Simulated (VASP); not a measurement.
Here is the system:

```yaml
crystal:
  lattice:
    - [1.79487, -3.09101, 0.00000]
    - [1.76405, 3.07321, 0.00000]
    - [0.00000, 0.00000, 5.52231]
  atoms:
    - { symbol: Tm, position: [0.33333, 0.66667, 0.25000] }
    - { symbol: Tm, position: [0.66667, 0.33333, 0.75000] }
```

Calculation: PBE GGA, VASP's PBE PAW potentials (set 64) (plane waves; VASP). Settings: 480 eV cut-off, 12×12×6 Γ-centred mesh, first-order Methfessel-Paxton smearing of 0.10 eV, potentials Tm_3.

The 4f electrons are frozen in the core of the lanthanide potential, so 4f levels, which can set the real gap, and their magnetism are missing.

Problem. Predict the energy per atom (σ→0), band gap (on the k-mesh) with the smallest direct gap where there is one.

Solution. 
The band gap (on the k-mesh) comes out as none (metal, semimetal or under 0.01 eV) and the energy per atom (σ→0) is -432.0 kJ/mol-atom.

Only differences to runs with the same potentials and settings are physical.

The compound is Tm in the hcp structure. This cell was strained or had an atom moved on purpose.
